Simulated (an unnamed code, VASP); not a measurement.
## Pt (Pt(111) film of 2 layers) in two plane-wave programs

Wanted: the spread between two codes on one cell, functional and k mesh. The structure shown is the end of the unnamed-code relaxation below.

Method: plane waves, with VASP 6.6.1 beside it; LDA, in the unnamed code.

### Step 1. Starting point

The cell holds 2 atoms: 2 Pt. Its edges and angles: a = 2.640 Å, b = 2.640 Å, c = 28.326 Å, α = 90.0°, β = 90.0°, γ = 120.0°. It derives from Pt. Vacuum lies along c. The height across the vacuum is the one that the program set for its solve, not the one typed.

### Step 2. The unnamed code: relaxation, LDA

The unnamed code runs on its default PAW (the set named soft_2) files.

This run makes the geometry at which the two programs are then compared.

File input.yaml:

```yaml
crystal:
  lattice:
    - [2.77186, 0.0, 0.0]
    - [-1.38593, 2.4005, 0.0]
    - [0.0, 0.0, 13.26321]
  atoms:
    - { symbol: Pt, position: [0.0, 0.0, 0.41468082] }
    - { symbol: Pt, position: [0.33333333, 0.66666667, 0.58531918] }
  periodic: [true, true, false]
kpoints:
  mp_grid: { grid: [12, 12, 1] }
hamiltonian:
  xc: lda
scf:
  occupations: { method: gaussian, width: 0.1 }
output:
  forces: true
  stress: true
  eigenvalues: true
  write_density: true
  write_potential: true
  elf: true
  volumetric_format: npy
relax:
  adjacent_minimum: "off"
  f_tol: 0.005
  max_steps: 80
  cell: { stress_2d_tol: 0.02 }
```

On the command line:

```bash
dft run input.yaml --threads 4 --pin off --max-ram 16384MiB --backend cpu --events-out ev --progress --plain --runs-dir out
```

Numbers of over 12 decimals in the logs are rounded to 6 here.

The log of the run:

```text
Warning: crystal.periodic: the lattice vector that does not repeat stood 0.000° off the slab's normal, 13.263 Å along it as the deck builds it. The run solves the slab on a vector along the normal, 28.326 Å long, with every atom where it was (on the deck's vector they left 11.00 Å outside them, and the widest stretch free of ions among them is 2.26 Å). A fractional position that the run reports is one of the run's ce [...]
crystal.periodic: the lattice vector that does not repeat stood 0.000° off the slab's normal, 13.263 Å along it as the deck builds it. The run solves the slab on a vector along the normal, 28.326 Å long, with every atom where it was (on the deck's vector they left 11.00 Å outside them, and the widest stretch free of ions among them is 2.26 Å). A fractional position that the run reports is one of the run's cell, which [...]
Engine: dft, aarch64-unknown-linux-gnu
Pseudopotentials: kind: paw
Pseudopotential: Pt, paw, valence charge 18, recommended cutoff 420 eV (normal), Pt.paw
Functional definition: SPW92
  exchange = slater_x
  correlation = pw_c
Crystal: 2 atoms, lattice volume = 188.480 Å³
Basis set: ecut = 420 eV, 3695 PW (Γ)
Bands: 22, of which v1, the nominal top of the filled ones, is band 18 counted from 1 (17 counted from 0)
Symmetry: 12 space group operations
Space group: P-3m1 (ITA 164), of the structure as read, at distance tolerance 5.7e-5 Å
k-points: 19 of 144
Non-local potential: Pt, projectors of the file, l = 0: 3, l = 1: 2, l = 2: 2, l = 3: 1
PAW form: soft (Blöchl's): semilocal exchange-correlation on the pseudo side does not see the compensation charge
PAW frozen core: Pt, regenerated for the run's functional, and the local potential with it (the file was generated under x = pbe(κ = 0.804, μ = 0.219515), c = pbe(β = 0.066725))
PAW one-centre angular grid: Pt, 590 points (default); XC on 64 Gauss nodes
Initial density: superposition of atomic densities (neutral atoms: chi_scale 0, normalization atom), corrected by the library's trained network
Initial wavefunctions: pseudopotential atomic-orbital guess
Functional: x = slater, c = lda
SCF iter   1: F=—  HF=-24488.222297 eV  |F-HF|=—  |Δ(HF+E_count)|=         —  Δρ=2.57e-3  dr2=3.33e-3  ethr=1.77e-3  ⟨swp⟩=12.6  Hψ=3424  notcnv=0
preconditioner: auto → LDOS  [metal: Δε(μ)=0.046 eV  Ē_g=7.193 eV  σ=0.100 eV  W_gap=0.25  n_scr=18 (ndim 8)  ℏωp=12.1 eV  f_vac=0.772  D(μ)=5.44/eV (n_scr^D=20)  β→1.0]
SCF iter   2: F=—  HF=-24488.224758 eV  |F-HF|=—  |Δ(HF+E_count)|=   2.46e-3  Δρ=8.51e-4  dr2=8.44e-4  ethr=9.25e-6  ⟨swp⟩=4.2  Hψ=1398  notcnv=0
SCF iter   3: F=—  HF=-24488.224536 eV  |F-HF|=—  |Δ(HF+E_count)|=   2.22e-4  Δρ=2.51e-4  dr2=3.35e-4  ethr=2.34e-6  ⟨swp⟩=3.9  Hψ=1077  notcnv=0
SCF iter   4: F=—  HF=-24488.224473 eV  |F-HF|=—  |Δ(HF+E_count)|=   6.30e-5  Δρ=9.46e-5  dr2=8.89e-6  ethr=9.30e-7  ⟨swp⟩=2.9  Hψ=755  notcnv=0
SCF iter   5: F=—  HF=-24488.224636 eV  |F-HF|=—  |Δ(HF+E_count)|=   1.63e-4  Δρ=1.49e-5  dr2=8.06e-7  ethr=2.47e-8  ⟨swp⟩=3.8  Hψ=1064  notcnv=0
[...]
SCF 5 converged in 4 iterations: F = -24488.534857 eV  dr2 = 1.53e-8
relax step   5: F+E_penalty+E_count = -24488.53485667 eV  Δ(F+E_penalty+E_count) = -9.625e-5 eV  max|allowed force component| = 3.889e-3 eV/Å  Δτ_max = 0.0006 Å  P = -0.046 N/m  Ω = 170.973 Å³  energy of the carried Pulay correction = +8.512e-4 eV  fix = [c, alpha, beta]  reactions: c -0.000 N/m  (4 SCF iters, dr2 threshold 1.58e-7 eV, accepted)
[...]
relax step   6: F+E_penalty+E_count = -24488.53486040 eV  Δ(F+E_penalty+E_count) = -3.733e-6 eV  max|allowed force component| = 8.805e-5 eV/Å  Δτ_max = 0.0002 Å  P = +0.000 N/m  Ω = 170.943 Å³  energy of the carried Pulay correction = +8.527e-4 eV  fix = [c, alpha, beta]  reactions: c +0.000 N/m  (4 SCF iters, dr2 threshold 3.45e-9 eV, accepted)
[...]
relax step   7: F+E_penalty+E_count = -24488.53376746 eV  Δ(F+E_penalty+E_count) = +1.093e-3 eV  max|allowed force component| = 2.366e-4 eV/Å  Δτ_max = 0.0000 Å  P = +0.011 N/m  Ω = 170.943 Å³  fix = [c, alpha, beta]  reactions: c +0.000 N/m  stress off target by 1.09e-2 N/m on what of the cell is left free  SCF on the basis re-selected at this cell (its energy is not comparable with the rows above)  (7 SCF iters)
basis re-selected at this cell: Δ(F+E_penalty+E_count) = +1.093e-3 eV, ΔP = +0.011 N/m vs the last step (what re-selecting the basis moved, of the pressure what is left beyond the Pulay correction that the steps carried, after the strain that the cell walked since its last selection, with what the two solves' SCF thresholds leave and, on support functions, any second-order correction that the steps lacked; it is no measure of the basis error at this ecutwfc). The dense FFT grid was sized anew with the basis: this SCF ran on 18×18×192 points, the steps before it on 20×20×192, so part of this shift can come from that change (see relax.cell in the input reference). [rest of the remark cut]
WARN: The output density's exchange-correlation potential varies sharply where the density is thin. Do not read a vacuum level from v_tot or v_xc, or from such a field of the output density. On a cell that repeats whose density bears no net charge and no dipole along the vacuum's axis use v_es (v_loc + v_h of the components); under efield.dipole_correction with no amplitude use v_es + v_field, which holds any externa [...]
SCF converged after 7 iterations
Free energy (F): -24488.533767 eV
Harris-Foulkes:  -24488.533767 eV  (|F-HF|=9.09e-11)
Internal energy: -24488.513210 eV  (E = F + TS)
E sigma→0 (E₀):  -24488.523489 eV
Entropy (-TS):   -0.020558 eV (-10.279 meV/atom)
Fermi energy:    -5.923210 eV
--- Per-component energies (eV) ---
  E_band       = -1302.863560
  E_kinetic    = 1277.958324
  E_local      = -112750.103992  (includes V_loc(G=0)·N_el)
  E_nonlocal   = 414.648371
  E_hartree    = 55475.009883
  E_xc         = -519.944753
  E_vxc        = -604.373853  (∫ρ·V_xc dr)
  E_paw        = -18355.968616  (= ΣΔE_a)
  E_vpaw       = -591.012603  (= ΣTr[D̂ρ^β])
  E_aug_tail   = 0.000351  (compensation charges beyond the density's cutoff)
  E_ewald      = 49968.959484
  E_core_change = 0.927739  (= ΣΔE_core)
  E_smearing   = -0.020558  (= −TS)
  E_closure    = -0.000000  (closes the sum)
  Σ components = -24488.533767   (vs F -24488.533767, Δ=0.00e0)
--- Forces (eV/Å), atoms counted from 1 ---
  atom   1  Pt     0.00000000     0.00000000    -0.00023655
  atom   2  Pt     0.00000000    -0.00000000     0.00023655
  max |Σ_I F_I| component: 4.63e-18 eV/Å
--- 2D stress c σ (N/m, compression-positive) ---
        0.010881       0.000000       0.000000
        0.000000       0.010881      -0.000000
        0.000000      -0.000000       0.000000
  P = ½ c Tr σ = 0.0109 N/m
--- Band table (eV; the first three rows and the last of 19) ---
  k-point 0: bands = [... 14 lower, -9.3238, -7.7938, -6.7783, -6.7783, -5.9036, -5.9036, -5.4883, -0.3667]
  k-point 1: bands = [... 14 lower, -9.1045, -8.0557, -6.9639, -6.8782, -6.5297, -5.9091, -4.2958, -0.1878]
  k-point 2: bands = [... 14 lower, -8.6280, -8.4850, -7.7481, -7.1004, -6.1304, -5.9465, -2.8545, 0.3398]
  k-point 18: bands = [... 14 lower, -9.2950, -7.7300, -6.4799, -6.4799, 0.3320, 0.3320, 2.0763, 3.0949]
--- Relaxed structure (6 steps of the walk, 6 accepted, 1 SCFs on fresh bases) ---
  F+E_penalty+E_count = -24488.53376746 eV   max|allowed force component| = 2.366e-4 eV/Å   (the final SCF, on the basis selected at the relaxed cell)
  cell:  # Å, volume = 170.9427 Å³
    - [2.639758, 0.0, 0]
    - [-1.319879, 2.286097, 0]
    - [0, 0, 28.326425]
  atoms:
    - { symbol: Pt, position: [3.2381505022763835e-17, -2.3129646415289146e-17, 0.192781] }
    - { symbol: Pt, position: [0.333333, 0.666667, 0.275446] }
```

Elapsed: 11 s, on 4 threads of Arm Neoverse V1, shared host; peak memory 0.47 GiB.

### Step 3. VASP: single point, LDA

The same cell, functional (in two slightly different forms), mesh and smearing now go to VASP, with its own data sets.

Lines of VASP's logs that name or quote its potential files are left out.

File INCAR:

```
SYSTEM = Pt
PREC = Accurate
ENCUT = 400
EDIFF = 1E-06
NELM = 120
ISMEAR = 0
SIGMA = 0.1
LREAL = .FALSE.
ALGO = Normal
GGA = CA
NBANDS = 16
LASPH = .TRUE.
LORBIT = 11
LWAVE = .FALSE.
LCHARG = .FALSE.
ISIF = 2
LDIPOL = .TRUE.
IDIPOL = 3
DIPOL = 0.5 0.5 0.234
LVHAR = .TRUE.
GGA_COMPAT = .FALSE.
NELMDL = -8
KPAR = 2
```

File POSCAR:

```
Pt
1.0
    2.6397576418      0.0000000000      0.0000000000
   -1.3198788209      2.2860971776      0.0000000000
    0.0000000000      0.0000000000     28.3264248055
Pt
2
Direct
    0.0000000000      0.0000000000      0.1927812490
    0.3333333333      0.6666666667      0.2754462132
```

File KPOINTS:

```
Automatic mesh
0
Gamma
12 12 1
0 0 0
```

The projector-augmented-wave data sets are Pt (LDA family, release 64).

On the command line:

```bash
mpirun -np 2 vasp_std
```

The log of the run:

```text
[banner, memory and clock lines left out]
running    2 mpi-ranks, on    1 nodes
 distrk:  each k-point on    1 cores,    2 groups
 distr:  one band on    1 cores,    1 groups

 POSCAR found type information on POSCAR Pt
 POSCAR found :  1 types and       2 ions
 LDA part: xc-table for (Slater(with rela. corr.)+CA(PZ))
 , standard interpolation
 POSCAR, INCAR and KPOINTS ok, starting setup
 FFT: planning ... GRIDC
 FFT: planning ... GRID_SOFT
 FFT: planning ... GRID
 WAVECAR not read
 entering main loop
       N       E                     dE             d eps       ncg     rms          rms(c)
DAV:   1     0.122534389911E+03    0.12253E+03   -0.65162E+03   616   0.771E+02
DAV:   2    -0.908906437379E+01   -0.13162E+03   -0.12245E+03   904   0.171E+02
DAV:   3    -0.143286355848E+02   -0.52396E+01   -0.51590E+01   720   0.426E+01
DAV:   4    -0.143889378727E+02   -0.60302E-01   -0.60032E-01   888   0.488E+00
DAV:   5    -0.143900065882E+02   -0.10687E-02   -0.10687E-02   848   0.561E-01
DAV:   6    -0.143900424242E+02   -0.35836E-04   -0.35836E-04   952   0.871E-02
DAV:   7    -0.143900430834E+02   -0.65917E-06   -0.65890E-06   776   0.678E-03
DAV:   8    -0.143900431355E+02   -0.52047E-07   -0.52127E-07   672   0.152E-03    0.173E+01
DAV:   9    -0.136523947959E+02    0.73765E+00   -0.19163E+00   776   0.104E+01    0.935E+00
DAV:  10    -0.135798828001E+02    0.72512E-01   -0.21630E-01   696   0.328E+00    0.211E+00
DAV:  11    -0.135720899669E+02    0.77928E-02   -0.21991E-02   824   0.101E+00    0.132E-01
DAV:  12    -0.135719347874E+02    0.15518E-03   -0.13164E-03   800   0.251E-01    0.470E-02
DAV:  13    -0.135719477953E+02   -0.13008E-04   -0.60409E-05   840   0.490E-02    0.138E-02
DAV:  14    -0.135719513894E+02   -0.35942E-05   -0.66038E-06   776   0.151E-02    0.459E-03
DAV:  15    -0.135719527404E+02   -0.13510E-05   -0.14084E-06   616   0.725E-03    0.171E-03
DAV:  16    -0.135719547997E+02   -0.20593E-05   -0.87553E-07   576   0.381E-03    0.120E-03
DAV:  17    -0.135719558388E+02   -0.10391E-05   -0.44530E-07   520   0.270E-03    0.855E-04
DAV:  18    -0.135719584437E+02   -0.26048E-05   -0.26361E-07   544   0.156E-03    0.996E-04
DAV:  19    -0.135719594925E+02   -0.10488E-05   -0.37928E-08   584   0.647E-04    0.229E-04
DAV:  20    -0.135719607363E+02   -0.12438E-05   -0.83177E-08   576   0.666E-04    0.641E-05
DAV:  21    -0.135719609497E+02   -0.21340E-06   -0.60787E-09   568   0.249E-04
   1 F= -.13571961E+02 E0= -.13561837E+02  d E =-.202482E-01
```

Hardware: 2 MPI ranks of Intel Xeon 6975P-C (Granite Rapids), shared host.

OUTCAR, selected parts (step 3):

```text
ion  position               nearest neighbor table
   1  0.000  0.000  0.193-   2 2.79   2 2.79   2 2.79
   2  0.333  0.667  0.275-   1 2.79   1 2.79   1 2.79

  LATTYP: Found a hexagonal cell.
 ALAT       =     2.6397576418
 C/A-ratio  =    10.7306914684

 Subroutine GETGRP returns: Found 12 space group operations
 (whereof  6 operations were pure point group operations)

The static configuration has the point symmetry C_3v.
 The point group associated with its full space group is D_3d.

 Found     19 irreducible k-points:

   k-points           NKPTS =     19   k-points in BZ     NKDIM =     19   number of bands    NBANDS=     16

   dimension x,y,z NGX =    18 NGY =   18 NGZ =  192
   dimension x,y,z NGXF=    36 NGYF=   36 NGZF=  384

   ENCUT  =  400.0 eV  29.40 Ry    5.42 a.u.   4.30  4.30 46.19*2*pi/ulx,y,z

   NELECT =      20.0000    total number of electrons

 k-points in reciprocal lattice and weights: Automatic mesh
   0.00000000  0.00000000  0.00000000       0.007
   0.08333333  0.00000000  0.00000000       0.042
   0.16666667  0.00000000  0.00000000       0.042
   0.25000000  0.00000000  0.00000000       0.042
   0.33333333  0.00000000  0.00000000       0.042
   0.41666667  0.00000000  0.00000000       0.042
   0.50000000  0.00000000  0.00000000       0.021
   0.08333333  0.08333333  0.00000000       0.042
   0.16666667  0.08333333  0.00000000       0.083
[...]
0.33333333  0.25000000  0.00000000       0.083
   0.33333333  0.33333333  0.00000000       0.014

 dipolmoment           0.000000      0.000000      0.000001 electrons x Angstroem

 average (electrostatic) potential at core
       1 -76.8529       2 -76.8529

 E-fermi :  -2.9389

 k-point     1 :       0.0000    0.0000    0.0000
  band No.  band energies     occupation
    ...
      8      -4.7903      2.00000
      9      -3.7897      2.00000
     10      -3.7897      2.00000
     11      -2.9161      0.74726
     12      -2.9161      0.74726
     13      -2.4890      0.00000
     14       2.6146      0.00000
     15       2.8548      0.00000
     16       3.2380      0.00000

 k-point     2 :       0.0833    0.0000    0.0000
  band No.  band energies     occupation
    ...
      8      -5.0580      2.00000
      9      -3.9723      2.00000
     10      -3.8900      2.00000
     11      -3.5360      2.00000
     12      -2.9216      0.80666
     13      -1.3000      0.00000
     14       2.7949      0.00000
     15       3.0671      0.00000
     16       3.4505      0.00000

 k-point     3 :       0.1667    0.0000    0.0000
  band No.  band energies     occupation
    ...
      8      -5.5136      2.00000
      9      -4.7564      2.00000
     10      -4.1132      2.00000
     11      -3.1301      1.99315
     12      -2.9589      1.22319
     13       0.1420      0.00000
     14       3.3261      0.00000
     15       3.6949      0.00000
     16       4.0847      0.00000

  Total        0.1564806      0.1564806      0.0317062      0.0000000      0.0000000      0.0000000
  in kB        1.4666297      1.4666297      0.2971695      0.0000000      0.0000000      0.0000000
  external PRESSURE =       1.0768096 kB  Pullay stress =       0.0000000 kB

  energy-cutoff  :      400.00
  volume of cell :      170.94
      direct lattice vectors                 reciprocal lattice vectors
     2.639757642  0.000000000  0.000000000     0.378822656  0.218713362  0.000000000
    -1.319878821  2.286097178  0.000000000     0.000000000  0.437426724  0.000000000
     0.000000000  0.000000000 28.326424806     0.000000000  0.000000000  0.035302726

 POSITION                                       TOTAL-FORCE (eV/Angst)
 -----------------------------------------------------------------------------------
      0.00000      0.00000      5.46080        -0.000000     -0.000000     -0.024521
     -0.00000      1.52406      7.80241         0.000000      0.000000      0.024521
 -----------------------------------------------------------------------------------
    total drift:                               -0.000000     -0.000000      0.000012

  FREE ENERGIE OF THE ION-ELECTRON SYSTEM (eV)
  ---------------------------------------------------
  free  energy   TOTEN  =       -13.5719609497 eV

  energy  without entropy=      -13.5517127716  energy(sigma->0) =      -13.56183686

 vacuum level on the upper side and lower side of the slab         2.992         2.992

 total charge
# of ion       s       p       d       tot
------------------------------------------
    1        0.679   0.572   8.077   9.328
    2        0.679   0.572   8.077   9.328
--------------------------------------------------
tot          1.359   1.143  16.153  18.655

[... 3 further parts left out ...]
```

The run ends at a pressure of 0.11 GPa, with forces up to 0.025 eV/Å.

### Step 4. Side by side

Known differences besides the potentials themselves: the two LDA forms differ slightly; the unnamed code cuts the interaction across the vacuum, VASP repeats the sheet with a dipole correction (LDIPOL); the data sets hold 36 valence electrons in the unnamed code (on its default PAW (the set named soft_2) files) and 20 in VASP; the cutoff is 420 eV in the unnamed code and 400 eV in VASP; VASP's log shows a relativistic correction to its local exchange, the unnamed code's none. Total energies have different zeros and are not compared.

The largest component of a force difference here is 24 meV/Å. Where the cell holds vacuum, a pressure given here is an average over it and none of the material.

### Step 5. What came out

* r.m.s. force difference (single point, LDA): 14 meV/Å

The r.m.s. force difference is 14 meV/Å (single point, LDA), beyond the 12 meV/Å picked in this series as the mark of a large difference. The data sets hold unlike numbers of valence electrons (36 in the unnamed code and 20 in VASP), so part of the differences may come from the potentials. What causes the difference of the single point, LDA pair stays open here. Such differences can come from data sets, numerical settings and the points named under the comparisons, not from the functional's error against experiment.

[Lines on the potential files, build, host, timing and source positions are cut from VASP's logs without a mark.]

[Logs are printed without paths, hosts, clocks, repeated set-up lines and the standing remarks that a program may print on its own settings, such as how far it seeks lower states.]

[Hosts, paths, dates, database ids (printed as entryN), source tags and the programs' standing remarks are cut or masked in the printed files.]

[VASP runs that did not converge can be left out without a line of their own.]
